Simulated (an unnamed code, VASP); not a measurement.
# Cross-check of C (Diamond) between VASP and the unnamed code

One calculation is typed for both programs; each brings its own data sets and cutoff. How far apart do they land?

Method: plane waves, with VASP 6.6.1 beside it; G0W0 gap at PBE and single point at PBE-EpsX, in the unnamed code.

## Step 1: Starting point

Symmetry: Fd-3m, No. 227, cubic system. Conventional cell: a = 3.567 Å, b = 3.567 Å, c = 3.567 Å, α = 90.00°, β = 90.00°, γ = 90.00°. C has 4 C at 1.54 Å nearest.

## Step 2: unnamed code: G0W0 gap, PBE

The unnamed code runs on its default PAW (the set named soft_2) files.

Quasiparticle shifts depend on high empty states and on the cores, so they are the hardest test of two PAW sets.

The input, input.yaml:

```yaml
crystal:
  lattice:
    - [0.0, 1.78337, 1.78337]
    - [1.78337, 0.0, 1.78337]
    - [1.78337, 1.78337, 0.0]
  atoms:
    - { symbol: C, position: [0.75, 0.75, 0.75] }
    - { symbol: C, position: [0.5, 0.5, 0.5] }
hamiltonian:
  xc: pbe
  pseudopotentials: { kind: paw }
kpoints:
  mp_grid: { grid: [6, 6, 6] }
scf:
  occupations: { method: fixed }
gw:
  n_empty_bands: 36
  ecut_chi: 120.0
  qp_bands: [v2, c2]
  qp_kpoints: band_edges
  screening: { model: contour_deformation }
```

On the command line:

```sh
$ dft run input.yaml --threads 4 --pin off --max-ram 9216MiB --backend cpu --events-out ev --progress --plain --runs-dir out
```

Numbers of over 12 decimals in the logs are rounded to 6 here.

Output:

```text
Engine: dft, aarch64-unknown-linux-gnu
Pseudopotentials: kind: paw
Pseudopotential: C, paw, valence charge 4, recommended cutoff 420 eV (normal), C.paw
Functional definition: PBE
  parameter kappa = 0.804
  parameter beta = 0.066725
  exchange = pbe_x(kappa = kappa, mu = beta*pi^2/3)
  correlation = pbe_c(beta = beta)
Crystal: 2 atoms, lattice volume = 11.344 Å³
Basis set: ecut = 420 eV, 229 PW (Γ)
Bands: 8, of which v1, the nominal top of the filled ones, is band 4 counted from 1 (3 counted from 0)
Symmetry: 48 space group operations
Space group: Fd-3m (ITA 227), of the structure as read, at distance tolerance 2.2e-5 Å
k-points: 16 of 216
Non-local potential: C, projectors of the file, l = 0: 2, l = 1: 2, l = 2: 1
PAW form: soft (Blöchl's): semilocal exchange-correlation on the pseudo side does not see the compensation charge
PAW one-centre angular grid: C, 110 points (default); XC on 64 Gauss nodes
Initial density: superposition of atomic densities (neutral atoms: chi_scale 0, normalization atom), corrected by the library's trained network
Initial wavefunctions: pseudopotential atomic-orbital guess
Functional: x = pbe(κ = 0.804, μ = 0.219515), c = pbe(β = 0.066725)
SCF iter   1: F=—  HF=-501.605951 eV  |F-HF|=—  |Δ(HF+E_count)|=         —  Δρ=1.88e-3  dr2=1.40e-4  ethr=1.77e-3  ⟨swp⟩=3.9  Hψ=754  notcnv=0  defer=22
preconditioner: auto → none  [insulator: Δε(μ)=4.168 eV  Ē_g=19.635 eV  n_scr=0 (ndim 8)  ℏωp=31.2 eV  f_vac=0.000  ε∞_Penn≈3.5]
SCF iter   2: F=—  HF=-501.606003 eV  |F-HF|=—  |Δ(HF+E_count)|=   5.18e-5  Δρ=9.01e-4  dr2=2.75e-5  ethr=1.75e-6  ⟨swp⟩=2.5  Hψ=313  notcnv=0  defer=28
SCF iter   3: F=—  HF=-501.606051 eV  |F-HF|=—  |Δ(HF+E_count)|=   4.78e-5  Δρ=1.00e-4  dr2=5.90e-7  ethr=3.43e-7  ⟨swp⟩=2.3  Hψ=207  notcnv=0  defer=23
iter 4 did not close the SCF: its close was put off for the readings that it lacked (scf_convergence_deferred on its scf_iter line)
SCF iter   4: F=-501.606051 eV  HF=-501.606051 eV  |F-HF|=1.34e-8  |Δ(HF+E_count)|=   2.17e-7  Δρ=3.05e-5  dr2=6.30e-8  ethr=7.37e-9  ⟨swp⟩=2.0  Hψ=192  notcnv=0  defer=21
iter 5 did not close the SCF: its close was put off for the readings that it lacked (scf_convergence_deferred on its scf_iter line)
SCF iter   5: F=-501.606051 eV  HF=-501.606051 eV  |F-HF|=1.68e-9  |Δ(HF+E_count)|=   4.39e-9  Δρ=8.35e-6  dr2=5.05e-9  ethr=7.88e-10  ⟨swp⟩=2.0  Hψ=182  notcnv=0  defer=23
SCF iter   6: F=-501.606051 eV  HF=-501.606051 eV  |F-HF|=3.60e-11  |Δ(HF+E_count)|=   1.05e-9  Δρ=1.10e-6  dr2=9.30e-11  ethr=6.31e-11  ⟨swp⟩=3.0  Hψ=611  notcnv=0
SCF 1 converged in 6 iterations: F = -501.606051 eV  dr2 = 9.30e-11
  greatest PAW one-centre occupation: 0.643 electrons in one spin orbital (limit 2), on the C atom at site 1 (counted from 0), in its partial waves of l = 0
NSCF: frozen V_eff on 16 k-points
G₀W₀ screening: q 1/16
G₀W₀ screening: q 2/16 (q-point 6)
G₀W₀ screening: q 3/16 (q-point 7)
G₀W₀ screening: q 4/16 (q-point 8)
G₀W₀ screening: q 5/16 (q-point 11)
G₀W₀ screening: q 6/16 (q-point 14)
G₀W₀ screening: q 7/16 (q-point 15)
G₀W₀ screening: q 8/16 (q-point 9)
G₀W₀ screening: q 9/16 (q-point 12)
G₀W₀ screening: q 10/16 (q-point 16)
G₀W₀ screening: q 11/16 (q-point 2)
G₀W₀ screening: q 12/16 (q-point 3)
G₀W₀ screening: q 13/16 (q-point 5)
G₀W₀ screening: q 14/16 (q-point 10)
G₀W₀ screening: q 15/16 (q-point 4)
G₀W₀ screening: q 16/16 (q-point 13)
G₀W₀ self-energy: k 1/8
G₀W₀ self-energy: k 2/8
G₀W₀ self-energy: k 3/8
G₀W₀ self-energy: k 4/8
G₀W₀ self-energy: k 5/8
G₀W₀ self-energy: k 6/8
G₀W₀ self-energy: k 7/8
G₀W₀ self-energy: k 8/8
NSCF: frozen V_eff on 1 k-points
NSCF: frozen V_eff on 1 k-points
SCF converged after 6 iterations
Free energy (F): -501.606051 eV
Harris-Foulkes:  -501.606051 eV  (|F-HF|=3.60e-11)
Internal energy: -501.606051 eV  (E = F + TS)
E sigma→0 (E₀):  -501.606051 eV
Fermi energy:    13.319907 eV
--- Per-component energies (eV) ---
  E_band       = 34.737161
  E_kinetic    = 184.598942
  E_local      = -122.457202  (includes V_loc(G=0)·N_el)
  E_nonlocal   = 53.303681
  E_hartree    = 26.791420
  E_xc         = -97.428956
  E_vxc        = -120.953846  (∫ρ·V_xc dr)
  E_paw        = -198.452589  (= ΣΔE_a)
  E_vpaw       = -13.337189  (= ΣTr[D̂ρ^β])
  E_aug_tail   = 0.000018  (compensation charges beyond the density's cutoff)
  E_ewald      = -347.961363
  E_smearing   = -0.000000  (= −TS)
  E_closure    = 0.000000  (closes the sum)
  Σ components = -501.606051   (vs F -501.606051, Δ=0.00e0)
--- Band table (eV; the first three rows and the last of 16) ---
  k-point 0: bands = ["-8.1605", "13.3199", "13.3199", "13.3199", "18.9129", "18.9129", "18.9129", "26.5979"]
  k-point 1: bands = ["-7.3939", "9.5610", "12.2936", "12.2936", "20.2539", "20.2539", "20.7117", "27.2451"]
  k-point 2: bands = ["-5.1451", "3.9461", "10.9945", "10.9945", "21.6016", "21.6016", "21.8769", "28.5438"]
  k-point 15: bands = ["1.0952", "1.0952", "5.5041", "5.5041", "21.5415", "21.5415", "27.8180", "27.8180"]
--- G₀W₀: contour deformation, 6 samples at zero and on the imaginary axis and 1 off it, 216 q-points, 36 empty bands' worth ---
  eigenvalues of the whole cell's RPA ε∞ on this k-mesh (on a slab, of 1 + 4πα/V) = 6.0085, 6.0085, 6.0085; static W/v taken at q = 0 is 0.166431
  bands read: the sum over 40 bands ends inside a degenerate multiplet in 3 slots, whose members it reads at an even weight; the widest, k=2: bands 40 to 41 (counted from 1) at 1/2 each
  gw.qp_kpoints: band_edges: 8 of 16 stored k-points solved, in 1 pass; an edge of the gap read off the rows below is read off those points alone
    valence top: of the k-points left out ik 8 came nearest to being solved in a further pass, in band 4 (counted from 1, as in the quasiparticle table): it holds the edge there only if its correction is more favourable than any solved in that band by at least 1.380 eV; those differ by 0.552 eV
    conduction bottom: of the k-points left out ik 10 came nearest to being solved in a further pass, in band 5 (counted from 1, as in the quasiparticle table): it holds the edge there only if its correction is more favourable than any solved in that band by at least 1.009 eV; those differ by 0.617 eV
    ik  band        ε_KS         Σx   Σc(E_QP)       V_xc       Z   E_QP_lin       E_QP  E_QP is
     0     3     13.3199   -20.1780     1.9849   -17.7656  0.8285    12.8918    12.8924  root
     0     4     13.3199   -20.1780     1.9849   -17.7656  0.8285    12.8918    12.8924  root
     0     5     18.9129   -10.1955    -4.9772   -16.3823  0.8287    20.1292    20.1226  root
     0     6     18.9129   -10.1955    -4.9772   -16.3823  0.8287    20.1292    20.1226  root
     1     3     12.2936   -20.2088     2.2291   -17.4894  0.8258    11.8023    11.8032  root
     1     4     12.2936   -20.2088     2.2291   -17.4894  0.8258    11.8023    11.8032  root
     1     5     20.2539   -10.0329    -5.3423   -16.6583  0.8240    21.5457    21.5371  root
     1     6     20.2539   -10.0329    -5.3423   -16.6583  0.8240    21.5457    21.5371  root
     2     3     10.9945   -20.6249     2.6974   -17.3217  0.8211    10.3870    10.3887  root
     2     4     10.9945   -20.6249     2.6974   -17.3217  0.8211    10.3870    10.3887  root
     2     5     21.6016    -9.2743    -5.7654   -16.3546  0.8211    22.9267    22.9164  root
     2     6     21.6016    -9.2743    -5.7654   -16.3546  0.8211    22.9267    22.9164  root
     3     3     10.5123   -20.8254     2.8837   -17.2915  0.8192     9.8601     9.8621  root
     3     4     10.5123   -20.8254     2.8837   -17.2915  0.8192     9.8601     9.8621  root
     3     5     21.7863    -8.9035    -5.7836   -15.9624  0.8232    23.0712    23.0616  root
     3     6     21.7863    -8.9035    -5.7836   -15.9624  0.8232    23.0712    23.0616  root
     4     3     10.7456   -20.2452     2.6134   -17.0270  0.8212    10.1391    10.1408  root
     4     4     11.0763   -21.2959     2.7768   -17.8569  0.8196    10.4121    10.4142  root
     4     5     18.2525   -10.0797    -4.8481   -15.9649  0.8326    19.2942    19.2896  root
     4     6     22.3439    -9.9117    -5.8928   -17.2057  0.8144    23.7578    23.7451  root
     9     3      8.0024   -20.9677     3.5317   -16.6108  0.8088     7.1729     7.1773  root
     9     4      8.0024   -20.9677     3.5317   -16.6108  0.8088     7.1729     7.1773  root
     9     5     17.4788    -9.7160    -4.7428   -15.2604  0.8383    18.2830    18.2804  root
     9     6     21.0623    -7.9011    -5.4683   -14.1391  0.8359    21.8352    21.8320  root
    12     3      7.0123   -21.2451     3.8593   -16.4932  0.8033     6.1143     6.1199  root
    12     4      7.0123   -21.2451     3.8593   -16.4932  0.8033     6.1143     6.1199  root
    12     5     18.0852    -8.9345    -4.9013   -14.5334  0.8413    18.7850    18.7829  root
    12     6     18.0852    -8.9345    -4.9013   -14.5334  0.8413    18.7850    18.7829  root
    15     3      5.5041   -20.8981     4.1635   -15.7553  0.7944     4.5167     4.5248  root
    15     4      5.5041   -20.8981     4.1635   -15.7553  0.7944     4.5167     4.5248  root
    15     5     21.5415    -8.6352    -5.6275   -15.2331  0.8278    22.5176    22.5119  root
    15     6     21.5415    -8.6352    -5.6275   -15.2331  0.8278    22.5176    22.5119  root
```

It took 2.7 s on 4 threads of Arm Neoverse N1, shared host; peak memory 0.24 GiB; 7.5 s of CPU time.

(Continued in part 2 of 2.)

[Lines on the potential files, build, host, timing and source positions are cut from VASP's logs without a mark.]

[Logs are printed without paths, hosts, clocks, repeated set-up lines and the standing remarks that a program may print on its own settings, such as how far it seeks lower states.]

[Hosts, paths, dates, database ids (printed as entryN), source tags and the programs' standing remarks are cut or masked in the printed files.]
